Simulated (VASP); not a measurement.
Computed with PBEsol GGA, VASP's PBE PAW potentials (set 64) (plane waves; VASP).

The input files of a VASP run:

### POSCAR
```
Te3As2
1
    7.0470900482    -2.0084891930    -0.1276443320
    7.0470900482     2.0084891930    -0.1276443320
   -0.8831043404     0.0000000000     9.7520806907
Te As
6 4
Direct
  0.0307661894   0.0307661894   0.2859487738
  0.9692338106   0.9692338106   0.7140512262
  0.7851400519   0.7851400519   0.3395051491
  0.2148599481   0.2148599481   0.6604948509
  0.3776158317   0.3776158317   0.0353540541
  0.6223841683   0.6223841683   0.9646459459
  0.6181226233   0.6181226233   0.4469994652
  0.3818773767   0.3818773767   0.5530005348
  0.2014604307   0.2014604307   0.1419739624
  0.7985395693   0.7985395693   0.8580260376
```

### INCAR
```
SYSTEM  =  Te3As2
PREC  =  Accurate; ENCUT  =  400; LREAL  =  .False.
LASPH  =  .True.
EDIFF  =  1E-6; NELM  =  100; ALGO  =  Normal
LMAXMIX  =  4
ISMEAR  =  0; SIGMA  =  0.05
GGA  =  PS
IBRION  =  2; NSW  =  60; ISIF  =  3
EDIFFG  =  -0.02
LWAVE  =  .False.; LCHARG  =  .False.
```

### KPOINTS
```
Automatic mesh
0
Gamma
5 5 2
0 0 0
```

POTCAR, in this order: Te As (PBE.64 set). Program: vasp_std.

The resulting files:

OSZICAR:
```
...
DAV:  10    -0.417181380187E+02    0.16351E-04   -0.12241E-04  1516   0.460E-02    0.370E-02
DAV:  11    -0.417181350514E+02    0.29672E-05   -0.25896E-05  1544   0.201E-02    0.175E-02
DAV:  12    -0.417181351766E+02   -0.12514E-06   -0.29190E-06  1096   0.772E-03
   1 F= -.41718135E+02 E0= -.41718135E+02  d E =-.417181E+02
       N       E                     dE             d eps       ncg     rms          rms(c)
DAV:   1    -0.417218060473E+02   -0.36710E-02   -0.95533E-02  1284   0.115E+00    0.396E-01
DAV:   2    -0.417201413120E+02    0.16647E-02   -0.53938E-03  1464   0.284E-01    0.173E-01
DAV:   3    -0.417195267334E+02    0.61458E-03   -0.63652E-04  1430   0.931E-02    0.691E-02
DAV:   4    -0.417192431185E+02    0.28361E-03   -0.41710E-04  1402   0.691E-02    0.659E-02
DAV:   5    -0.417192282948E+02    0.14824E-04   -0.34500E-05  1466   0.228E-02    0.528E-02
DAV:   6    -0.417192267720E+02    0.15228E-05   -0.46665E-06  1294   0.840E-03    0.234E-02
DAV:   7    -0.417192267035E+02    0.68488E-07   -0.91789E-07   738   0.414E-03
   2 F= -.41719227E+02 E0= -.41719227E+02  d E =-.109153E-02
       N       E                     dE             d eps       ncg     rms          rms(c)
DAV:   1    -0.417194586893E+02   -0.23192E-03   -0.50377E-03  1272   0.264E-01    0.877E-02
DAV:   2    -0.417193726676E+02    0.86022E-04   -0.28587E-04  1462   0.654E-02    0.416E-02
DAV:   3    -0.417193431369E+02    0.29531E-04   -0.32422E-05  1424   0.211E-02    0.167E-02
DAV:   4    -0.417193301595E+02    0.12977E-04   -0.22642E-05  1402   0.161E-02    0.142E-02
DAV:   5    -0.417193297470E+02    0.41250E-06   -0.16320E-06   766   0.533E-03
   3 F= -.41719330E+02 E0= -.41719330E+02  d E =-.119457E-02
       N       E                     dE             d eps       ncg     rms          rms(c)
DAV:   1    -0.417201378428E+02   -0.80768E-03   -0.25989E-02  1224   0.625E-01    0.664E-02
DAV:   2    -0.417201974443E+02   -0.59602E-04   -0.12902E-03  1544   0.137E-01    0.297E-02
DAV:   3    -0.417201803981E+02    0.17046E-04   -0.40270E-05  1532   0.266E-02    0.165E-02
DAV:   4    -0.417201722524E+02    0.81457E-05   -0.14979E-05  1520   0.153E-02    0.412E-03
DAV:   5    -0.417201722203E+02    0.32104E-07   -0.17174E-06   792   0.550E-03
   4 F= -.41720172E+02 E0= -.41720172E+02  d E =-.842473E-03
       N       E                     dE             d eps       ncg     rms          rms(c)
DAV:   1    -0.417211784356E+02   -0.10062E-02   -0.23397E-01  1224   0.188E+00    0.196E-01
DAV:   2    -0.417217102031E+02   -0.53177E-03   -0.11601E-02  1534   0.411E-01    0.959E-02
DAV:   3    -0.417215583269E+02    0.15188E-03   -0.35812E-04  1546   0.791E-02    0.538E-02
DAV:   4    -0.417214784839E+02    0.79843E-04   -0.13809E-04  1496   0.467E-02    0.118E-02
DAV:   5    -0.417214778490E+02    0.63492E-06   -0.18807E-05  1468   0.169E-02    0.123E-02
DAV:   6    -0.417214778347E+02    0.14270E-07   -0.69341E-07   850   0.379E-03
   5 F= -.41721478E+02 E0= -.41721478E+02  d E =-.214809E-02
       N       E                     dE             d eps       ncg     rms          rms(c)
DAV:   1    -0.417215122407E+02   -0.34392E-04   -0.10637E-02  1224   0.400E-01    0.421E-02
DAV:   2    -0.417215370534E+02   -0.24813E-04   -0.53003E-04  1538   0.879E-02    0.201E-02
DAV:   3    -0.417215304191E+02    0.66343E-05   -0.16268E-05  1544   0.169E-02    0.113E-02
DAV:   4    -0.417215271067E+02    0.33125E-05   -0.63982E-06  1440   0.101E-02    0.253E-03
DAV:   5    -0.417215271403E+02   -0.33640E-07   -0.75053E-07   722   0.365E-03
   6 F= -.41721527E+02 E0= -.41721527E+02  d E =-.219739E-02
       N       E                     dE             d eps       ncg     rms          rms(c)
DAV:   1    -0.417222536105E+02   -0.72650E-03   -0.66822E-02  1226   0.102E+00    0.105E-01
DAV:   2    -0.417224017310E+02   -0.14812E-03   -0.34742E-03  1552   0.224E-01    0.480E-02
DAV:   3    -0.417223587054E+02    0.43026E-04   -0.13298E-04  1458   0.484E-02    0.330E-02
DAV:   4    -0.417223448403E+02    0.13865E-04   -0.20102E-05  1586   0.173E-02    0.223E-02
DAV:   5    -0.417223421286E+02    0.27117E-05   -0.60893E-06  1364   0.952E-03    0.102E-02
DAV:   6    -0.417223423394E+02   -0.21078E-06   -0.51959E-07   702   0.322E-03
   7 F= -.41722342E+02 E0= -.41722342E+02  d E =-.815199E-03
       N       E                     dE             d eps       ncg     rms          rms(c)
DAV:   1    -0.417225438686E+02   -0.20174E-03   -0.83824E-02  1226   0.114E+00    0.117E-01
DAV:   2    -0.417227299425E+02   -0.18607E-03   -0.43565E-03  1550   0.251E-01    0.534E-02
DAV:   3    -0.417226761986E+02    0.53744E-04   -0.16749E-04  1456   0.542E-02    0.369E-02
DAV:   4    -0.417226588722E+02    0.17326E-04   -0.25236E-05  1594   0.193E-02    0.249E-02
DAV:   5    -0.417226555202E+02    0.33521E-05   -0.76793E-06  1396   0.107E-02    0.113E-02
DAV:   6    -0.417226557666E+02   -0.24643E-06   -0.65246E-07   734   0.360E-03
   8 F= -.41722656E+02 E0= -.41722656E+02  d E =-.112863E-02
       N       E                     dE             d eps       ncg     rms          rms(c)
DAV:   1    -0.417232579910E+02   -0.60247E-03   -0.13081E-01  1236   0.142E+00    0.238E-01
DAV:   2    -0.417229500243E+02    0.30797E-03   -0.65272E-03  1532   0.319E-01    0.952E-02
DAV:   3    -0.417226214384E+02    0.32859E-03   -0.38149E-04  1448   0.813E-02    0.574E-02
DAV:   4    -0.417224832635E+02    0.13817E-03   -0.29590E-04  1502   0.679E-02    0.171E-02
DAV:   5    -0.417224842322E+02   -0.96864E-06   -0.29609E-05  1482   0.225E-02    0.145E-02
DAV:   6    -0.417224841998E+02    0.32403E-07   -0.16200E-06   846   0.533E-03
   9 F= -.41722484E+02 E0= -.41722484E+02  d E =0.171567E-03
       N       E                     dE             d eps       ncg     rms          rms(c)
DAV:   1    -0.417231227048E+02   -0.63847E-03   -0.42953E-02  1232   0.812E-01    0.135E-01
DAV:   2    -0.417230212999E+02    0.10140E-03   -0.21509E-03  1556   0.183E-01    0.547E-02
DAV:   3    -0.417229117771E+02    0.10952E-03   -0.12515E-04  1416   0.466E-02    0.330E-02
DAV:   4    -0.417228648936E+02    0.46883E-04   -0.96315E-05  1520   0.386E-02    0.983E-03
DAV:   5    -0.417228648599E+02    0.33654E-07   -0.94790E-06  1450   0.127E-02
  10 F= -.41722865E+02 E0= -.41722865E+02  d E =-.209093E-03
       N       E                     dE             d eps       ncg     rms          rms(c)
DAV:   1    -0.417231144916E+02   -0.24960E-03   -0.24645E-02  1224   0.608E-01    0.748E-02
DAV:   2    -0.417231641700E+02   -0.49678E-04   -0.13031E-03  1524   0.136E-01    0.361E-02
DAV:   3    -0.417231455806E+02    0.18589E-04   -0.40042E-05  1458   0.269E-02    0.240E-02
DAV:   4    -0.417231373806E+02    0.82000E-05   -0.10310E-05  1430   0.118E-02    0.147E-02
DAV:   5    -0.417231347518E+02    0.26288E-05   -0.39179E-06  1094   0.731E-03    0.679E-03
DAV:   6    -0.417231345080E+02    0.24382E-06   -0.10195E-06   690   0.400E-03
  11 F= -.41723135E+02 E0= -.41723135E+02  d E =-.269648E-03
       N       E                     dE             d eps       ncg     rms          rms(c)
DAV:   1    -0.417232822448E+02   -0.14749E-03   -0.18958E-01  1224   0.169E+00    0.207E-01
DAV:   2    -0.417236630445E+02   -0.38080E-03   -0.10054E-02  1528   0.378E-01    0.952E-02
DAV:   3    -0.417235169002E+02    0.14614E-03   -0.31067E-04  1442   0.750E-02    0.674E-02
DAV:   4    -0.417234541469E+02    0.62753E-04   -0.77259E-05  1472   0.323E-02    0.433E-02
DAV:   5    -0.417234327550E+02    0.21392E-04   -0.32525E-05  1380   0.206E-02    0.224E-02
DAV:   6    -0.417234309849E+02    0.17701E-05   -0.65017E-06  1456   0.933E-03    0.119E-02
DAV:   7    -0.417234306079E+02    0.37695E-06   -0.42545E-07   710   0.316E-03
  12 F= -.41723431E+02 E0= -.41723431E+02  d E =-.565748E-03
```

File OUTCAR:
```
------------------------ aborting loop because EDIFF is reached ----------------------------------------
  FORCE on cell =-STRESS in cart. coord.  units (eV):
  Direction    XX          YY          ZZ          XY          YZ          ZX
  --------------------------------------------------------------------------------------
  Total       -0.0650056      0.0184332      0.1291291      0.0000000      0.0000000     -0.0553184
  in kB       -0.3772195      0.1069653      0.7493200      0.0000000      0.0000000     -0.3210056
  external PRESSURE =       0.1596886 kB  Pullay stress =       0.0000000 kB
  volume of cell :      276.10
      direct lattice vectors                 reciprocal lattice vectors
     7.076918323 -2.008759662 -0.119463159     0.070759806 -0.248909817  0.006373262
     7.076918323  2.008759662 -0.119463159     0.070759806  0.248909817  0.006373262
    -0.875994006  0.000000000  9.725814945     0.001738300  0.000000000  0.102975714
 POSITION                                       TOTAL-FORCE (eV/Angst)
 -----------------------------------------------------------------------------------
      0.16974      0.00000      2.76864        -0.005230      0.000000      0.002706
     13.10811      0.00000      6.71825         0.005230      0.000000     -0.002706
     10.77704      0.00000      3.12818         0.005580      0.000000     -0.000390
      2.50081      0.00000      6.35871        -0.005580      0.000000      0.000390
      5.30206      0.00000      0.26939        -0.000227      0.000000      0.007345
      7.97579      0.00000      9.21750         0.000227      0.000000     -0.007345
      8.32661      0.00000      4.21066        -0.009038      0.000000      0.010557
      4.95123      0.00000      5.27623         0.009038      0.000000     -0.010557
      2.72295      0.00000      1.33745        -0.000983      0.000000     -0.012038
     10.55490      0.00000      8.14944         0.000983      0.000000      0.012038
 -----------------------------------------------------------------------------------
    total drift:                                0.000000     -0.000000     -0.000000
  FREE ENERGIE OF THE ION-ELECTRON SYSTEM (eV)
  ---------------------------------------------------
  free  energy   TOTEN  =       -41.7234306079 eV

  energy  without entropy=      -41.7234306079  energy(sigma->0) =      -41.72343061

 reached required accuracy - stopping structural energy minimisation
```
(Selected blocks of OUTCAR.)

**CONTCAR**
```
Te3As2
   1.00000000000000
     7.0769183234914994   -2.0087596620614652   -0.1194631594497726
     7.0769183234914994    2.0087596620614652   -0.1194631594497726
    -0.8759940064512970    0.0000000000000000    9.7258149453929494
  Te              As
     6     4
Direct
     0.0296558450345767    0.0296558450345767    0.2853978435454343
     0.9703441549654234    0.9703441549654234    0.7146021564545660
     0.7825177297932026    0.7825177297932026    0.3408606219952456
     0.2174822702067974    0.2174822702067974    0.6591393780047545
     0.3768894072657301    0.3768894072657301    0.0369567458073495
     0.6231105927342698    0.6231105927342698    0.9630432541926506
     0.6160247869231951    0.6160247869231951    0.4480697122436519
     0.3839752130768048    0.3839752130768048    0.5519302877563482
     0.2011991412895897    0.2011991412895897    0.1424579189786581
     0.7988008587104104    0.7988008587104104    0.8575420810213418
```

OUTCAR:
```
 val. band max:        5.7998843924   @ k =  -0.4000   0.4000   0.0000

 cond. band min:       6.2875783222   @ k =   0.4000   0.4000   0.5000


 Fermi energy:         6.0673509400

 k-point     1 :       0.0000    0.0000    0.0000
  band No.  band energies     occupation
      1      -8.1862      2.00000
      2      -7.0617      2.00000
      3      -7.0196      2.00000
      4      -5.8486      2.00000
      5      -5.4079      2.00000
      6      -5.3123      2.00000
      7      -3.8090      2.00000
      8      -3.3305      2.00000
      9      -3.1852      2.00000
     10      -2.4117      2.00000
     11      -0.0181      2.00000
     12       2.0550      2.00000
     13       2.0952      2.00000
     14       2.1879      2.00000
     15       2.4063      2.00000
     16       2.8494      2.00000
     17       3.0245      2.00000
     18       3.4366      2.00000
     19       3.5043      2.00000
     20       3.7382      2.00000
     21       3.8515      2.00000
     22       4.8500      2.00000
     23       5.0730      2.00000
     24       5.1074      2.00000
     25       5.1167      2.00000
     26       5.4095      2.00000
     27       5.4612      2.00000
     28       5.4810      2.00000
     29       7.0929      0.00000
     30       7.2301      0.00000
     31       7.3736      0.00000
     32       7.4854      0.00000
     33       7.5019      0.00000
     34       7.6473      0.00000

 k-point     2 :       0.2000    0.0000   -0.0000
  band No.  band energies     occupation
      1      -7.8526      2.00000
      2      -6.7954      2.00000
      3      -6.7408      2.00000
      4      -5.5679      2.00000
      5      -5.3398      2.00000
      6      -5.0167      2.00000
      7      -4.2251      2.00000
      8      -3.5486      2.00000
      9      -3.3744      2.00000
     10      -2.5897      2.00000
     11       0.3470      2.00000
     12       1.2867      2.00000
     13       1.3902      2.00000
     14       1.5571      2.00000
...
```

Without a dispersion term in the relaxation, distances and binding between the weakly bound layers, chains or molecules are unreliable, and so is what depends on them. Unless said otherwise, spin-orbit coupling is left out, though it shifts the bands of the heavy elements here.

The structure comes from a computed database's Te3As2 entry (C2/m); how it stands against other phases isn't given here. This run relaxes it. Symmetry was kept, so distortions that lower it aren't found. The start is the result of an earlier pass. The valence and conduction band edges printed are only the extremes on the coarse 5 × 5 × 2 relaxation mesh. The true edges can lie between its points, so the gap read from them is too wide.
